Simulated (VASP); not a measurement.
**VASP 6.6.1, PBE single-point calculation, LaP (strained rocksalt)**

INCAR

```
SIGMA = 0.02
LREAL = .FALSE.
ISMEAR = -1
EDIFF = 1E-7
GGA = PE
ISIF = 2
IBRION = -1
NELM = 120
LASPH = .TRUE.
ENCUT = 520
NSW = 0
NBANDS = 15
LWAVE = .FALSE.
LCHARG = .FALSE.
PREC = Accurate
```

KPOINTS

```
KPOINTS created by Atomic Simulation Environment
0
Gamma
8 8 8
0 0 0
```

KPOINTS_OPT

```
special points
7
Reciprocal
0.0000000000 0.0000000000 0.0000000000 1
0.5000000000 0.0000000000 0.5000000000 1
0.6250000000 0.2500000000 0.6250000000 1
0.3750000000 0.3750000000 0.7500000000 1
0.5000000000 0.5000000000 0.5000000000 1
0.5000000000 0.2500000000 0.7500000000 1
0.0000000000 0.5000000000 0.5000000000 1
```

POSCAR

```
La P
 1.0000000000000000
     0.0518390460000000    3.0892831483999998    3.0892831483999998
     3.0892831483999998    0.0518390460000000    3.0892831483999998
     3.0892831483999998    3.0892831483999998    0.0518390460000000
 La  P
   1   1
Cartesian
  0.0000000000000000  0.0000000000000000  0.0000000000000000
  3.1152026714000005  3.1152026714000005  3.1152026714000010
```

VASP ran with the recommended PBE PAW datasets (16 valence electrons in the cell).

Command

```
mpirun -np 1 vasp_std
```

OSZICAR

```
N       E                     dE             d eps       ncg     rms          rms(c)
DAV:   1     0.127633552355E+03    0.12763E+03   -0.57842E+03  1966   0.134E+03
DAV:   2    -0.139692144444E+00   -0.12777E+03   -0.11617E+03  2442   0.197E+02
DAV:   3    -0.131176627225E+02   -0.12978E+02   -0.12590E+02  2831   0.989E+01
DAV:   4    -0.137537221891E+02   -0.63606E+00   -0.63417E+00  3613   0.171E+01
DAV:   5    -0.137682373929E+02   -0.14515E-01   -0.14513E-01  2609   0.250E+00    0.404E+00
DAV:   6    -0.134104637507E+02    0.35777E+00   -0.15833E+00  3362   0.547E+00    0.279E+00
DAV:   7    -0.134160917101E+02   -0.56280E-02   -0.99302E-02  3118   0.206E+00    0.137E+00
DAV:   8    -0.134269651520E+02   -0.10873E-01   -0.33277E-02  3088   0.184E+00    0.280E-01
DAV:   9    -0.134273192441E+02   -0.35409E-03   -0.43562E-03  3639   0.813E-01    0.201E-01
DAV:  10    -0.134273037824E+02    0.15462E-04   -0.18299E-04  3278   0.130E-01    0.669E-02
DAV:  11    -0.134272914779E+02    0.12305E-04   -0.22032E-04  3556   0.109E-01    0.228E-02
DAV:  12    -0.134272882893E+02    0.31886E-05   -0.17067E-05  3141   0.206E-02    0.573E-03
DAV:  13    -0.134272882674E+02    0.21872E-07   -0.30758E-06  3655   0.128E-02    0.178E-03
DAV:  14    -0.134272882733E+02   -0.58699E-08   -0.16581E-07  1782   0.261E-03
   1 F= -.13427288E+02 E0= -.13427182E+02  d E =-.212123E-03
       N       E                     dE             ncg
DAV:   1     0.205392499841E+04   -0.29304E+04      218
DAV:   2     0.117144115479E+04   -0.88248E+03      273
DAV:   3     0.108685470873E+04   -0.84586E+02      270
DAV:   4     0.108075290356E+04   -0.61018E+01      406
DAV:   5     0.108059738074E+04   -0.15552E+00      267
DAV:   6     0.108058348005E+04   -0.13901E-01      392
DAV:   7     0.108058322875E+04   -0.25130E-03      252
DAV:   8     0.108058320010E+04   -0.28654E-04      378
DAV:   9     0.108058319940E+04   -0.69373E-06      259
DAV:  10     0.108058319932E+04   -0.84231E-07      303
```

From OUTCAR

```
k-points           NKPTS =     65   k-points in BZ     NKDIM =     65   number of bands    NBANDS=     15

   NELECT =      16.0000    total number of electrons

   dimension x,y,z NGX =    32 NGY =   32 NGZ =   32
   dimension x,y,z NGXF=    64 NGYF=   64 NGZF=   64

  energy-cutoff  :      520.00
  volume of cell :       57.48
      direct lattice vectors                 reciprocal lattice vectors
     0.051839046  3.089283148  3.089283148    -0.165981710  0.163242455  0.163242455
     3.089283148  0.051839046  3.089283148     0.163242455 -0.165981710  0.163242455
     3.089283148  3.089283148  0.051839046     0.163242455  0.163242455 -0.165981710

 k-points in reciprocal lattice and weights: KPOINTS created by Atomic Simulation Env
   0.00000000  0.00000000  0.00000000       0.002
   0.12500000  0.00000000  0.00000000       0.012
   0.25000000  0.00000000  0.00000000       0.012
   0.37500000  0.00000000  0.00000000       0.012
   0.50000000  0.00000000  0.00000000       0.006
   0.12500000  0.12500000 -0.00000000       0.012
   0.25000000  0.12500000 -0.00000000       0.023
   0.37500000  0.12500000  0.00000000       0.023
   ...

 E-fermi :   6.0702

 k-point     1 :       0.0000    0.0000    0.0000
  band No.  band energies     occupation
      1     -25.9383      2.00000
      2      -9.4673      2.00000
      3      -9.4551      2.00000
      4      -9.4551      2.00000
      5      -3.0381      2.00000
      6       6.0477      1.50916
      7       6.1421      0.05352
      8       6.1421      0.05352
      9       7.6761      0.00000
     10       7.8887      0.00000
     11       7.8887      0.00000
     12       8.5262      0.00000
     13       8.6130      0.00000
     14       8.6130      0.00000
     15       9.0093      0.00000

 k-point     2 :       0.1250    0.0000    0.0000
  band No.  band energies     occupation
      1     -25.9327      2.00000
      2      -9.5480      2.00000
      3      -9.4716      2.00000
      4      -9.4627      2.00000
      5      -2.8575      2.00000
      6       5.4793      2.00000
      7       5.6499      2.00000
      8       5.7520      2.00000
      9       7.8022      0.00000
     10       7.9183      0.00000
     11       8.0661      0.00000
     12       8.7086      0.00000
     13       8.7624      0.00000
     14       8.7732      0.00000
     15       9.0114      0.00000

 k-point     3 :       0.2500    0.0000    0.0000
  band No.  band energies     occupation
      1     -25.9190      2.00000
      2      -9.7557      2.00000
      3      -9.4854      2.00000
      4      -9.4811      2.00000
      5      -2.4133      2.00000
      6       4.3547      2.00000
      7       4.9876      2.00000
      8       5.1151      2.00000
      9       7.9130      0.00000
     10       8.3081      0.00000
     11       8.4150      0.00000
     12       8.8530      0.00000
     13       8.8577      0.00000
     14       8.8922      0.00000
     15       9.0158      0.00000

 k-point     4 :       0.3750    0.0000    0.0000
  band No.  band energies     occupation
      1     -25.9052      2.00000
      2      -9.9475      2.00000
      3      -9.4993      2.00000
      4      -9.4989      2.00000
      5      -1.9415      2.00000
      6       3.4521      2.00000
      7       4.5171      2.00000
      8       4.6595      2.00000
      9       8.2172      0.00000
     10       8.5712      0.00000
     11       8.6061      0.00000
     12       8.8805      0.00000
     13       8.8886      0.00000
     14       8.9542      0.00000
     15       9.0202      0.00000

 k-point     5 :       0.5000    0.0000    0.0000
  band No.  band energies     occupation
      1     -25.8995      2.00000
      2     -10.0231      2.00000
      3      -9.5068      2.00000
      4      -9.5044      2.00000
      5      -1.7305      2.00000
      6       3.1006      2.00000
      7       4.3521      2.00000
      8       4.4996      2.00000
      9       8.4076      0.00000
     10       8.6328      0.00000
     11       8.6492      0.00000
     12       8.8872      0.00000
     13       8.8963      0.00000
     14       8.9692      0.00000
     15       9.0220      0.00000

 k-point     6 :       0.1250    0.1250   -0.0000
  band No.  band energies     occupation
      1     -25.9310      2.00000
      2      -9.5453      2.00000
      3      -9.4879      2.00000
      4      -9.4786      2.00000
      5      -2.8200      2.00000
      6       5.0035      2.00000
      7       5.8880      1.99978
      8       5.9585      1.99253
      9       7.3764      0.00000
     10       8.2033      0.00000
     11       8.3013      0.00000
     12       8.6563      0.00000
     13       8.7124      0.00000
     14       8.7878      0.00000
     15       9.0691      0.00000

 k-point     7 :       0.2500    0.1250   -0.0000
  band No.  band energies     occupation
      1     -25.9202      2.00000
      2      -9.6915      2.00000
      3      -9.5115      2.00000
      4      -9.4946      2.00000
      5      -2.5244      2.00000
      6       4.3313      2.00000
      7       5.3979      2.00000
      8       5.5057      2.00000
      9       7.3673      0.00000
     10       8.4816      0.00000
     11       8.5167      0.00000
     12       8.7712      0.00000
     13       8.8301      0.00000
     14       8.8607      0.00000
     15       9.0418      0.00000

 k-point     8 :       0.3750    0.1250    0.0000
  band No.  band energies     occupation
      1     -25.9065      2.00000
      2      -9.8725      2.00000
      3      -9.5262      2.00000
      4      -9.5206      2.00000
      5      -2.1380      2.00000
      6       3.7599      2.00000
      7       4.7590      2.00000
      8       4.9531      2.00000
      9       7.7634      0.00000
     10       8.6019      0.00000
     11       8.6500      0.00000
     12       8.8445      0.00000
     13       8.8678      0.00000
     14       8.9355      0.00000
     15       9.0202      0.00000

 k-point     9 :       0.5000    0.1250   -0.0000
  band No.  band energies     occupation
      1     -25.8979      2.00000
      2      -9.9791      2.00000
      3      -9.5490      2.00000
      4      -9.5233      2.00000
      5      -1.8774      2.00000
      6       3.3748      2.00000
      7       4.5097      2.00000
      8       4.6135      2.00000
      9       8.2705      0.00000
     10       8.6103      0.00000
     11       8.6589      0.00000
     12       8.8651      0.00000
     13       8.8847      0.00000
     14       8.9615      0.00000
     15       9.0102      0.00000

 k-point    10 :      -0.3750    0.1250    0.0000
  band No.  band energies     occupation
      1     -25.8996      2.00000
      2      -9.9598      2.00000
      3      -9.5611      2.00000
      4      -9.5052      2.00000
      5      -1.9088      2.00000
      6       3.4000      2.00000
      7       4.4526      2.00000
      8       4.7525      2.00000
      9       8.2985      0.00000
     10       8.5695      0.00000
     11       8.6262      0.00000
     12       8.8539      0.00000
     13       8.8949      0.00000
     14       8.9590      0.00000
     15       9.0058      0.00000

 k-point    11 :      -0.2500    0.1250   -0.0000
  band No.  band energies     occupation
      1     -25.9105      2.00000
      2      -9.8268      2.00000
      3      -9.5473      2.00000
      4      -9.4820      2.00000
      5      -2.2179      2.00000
      6       3.8980      2.00000
      7       4.6577      2.00000
      8       5.1895      2.00000
      9       7.9934      0.00000
     10       8.3242      0.00000
     11       8.6443      0.00000
     12       8.8084      0.00000
     13       8.8907      0.00000
     14       8.9255      0.00000
     15       9.0071      0.00000

 k-point    12 :      -0.1250    0.1250    0.0000
  band No.  band energies     occupation
      1     -25.9242      2.00000
      2      -9.6547      2.00000
      3      -9.5085      2.00000
      4      -9.4669      2.00000
      5      -2.6103      2.00000
      6       4.7073      2.00000
      7       5.1180      2.00000
      8       5.6731      2.00000
      9       7.8192      0.00000
     10       8.0016      0.00000
     11       8.4761      0.00000
     12       8.7349      0.00000
     13       8.8306      0.00000
     14       8.8687      0.00000
     15       9.0160      0.00000

 k-point    13 :       0.2500    0.2500   -0.0000
  band No.  band energies     occupation
      1     -25.9136      2.00000
      2      -9.7129      2.00000
      3      -9.5469      2.00000
      4      -9.5351      2.00000
      5      -2.5048      2.00000
      6       4.1188      2.00000
      7       5.7284      2.00000
      8       5.8050      2.00000
      9       6.7118      0.00000
     10       8.6726      0.00000
     11       8.6851      0.00000
     12       8.7354      0.00000
     13       8.7917      0.00000
     14       8.8701      0.00000
     15       9.2169      0.00000

 ...

  Total       -0.9139996     -0.9139996     -0.9139996     -0.2142838     -0.2142838     -0.2142838
  in kB      -25.4755565    -25.4755565    -25.4755565     -5.9726486     -5.9726486     -5.9726486
  external PRESSURE =     -25.4755565 kB  Pullay stress =       0.0000000 kB

 POSITION                                       TOTAL-FORCE (eV/Angst)
 -----------------------------------------------------------------------------------
      0.00000      0.00000      0.00000         0.000000      0.000000     -0.000000
      3.11520      3.11520      3.11520        -0.000000      0.000000      0.000000
 -----------------------------------------------------------------------------------
    total drift:                                0.000000     -0.000000     -0.000000

  FREE ENERGIE OF THE ION-ELECTRON SYSTEM (eV)
  ---------------------------------------------------
  free  energy   TOTEN  =       -13.4272882733 eV

  energy  without entropy=      -13.4270761502  energy(sigma->0) =      -13.42718221
```

```json
{"gap between bands v and c": "-0.09 eV (bands overlap: a metal)", "least direct gap": "0.15 eV", "pressure": "-2.5 GPa"}
```

Band v is the last that the valence electrons fill when counted band by band, and c is the next.

The run took about 72 s on one core of a shared host (Intel Xeon Platinum 8488C) and held 0.22 GiB at most.
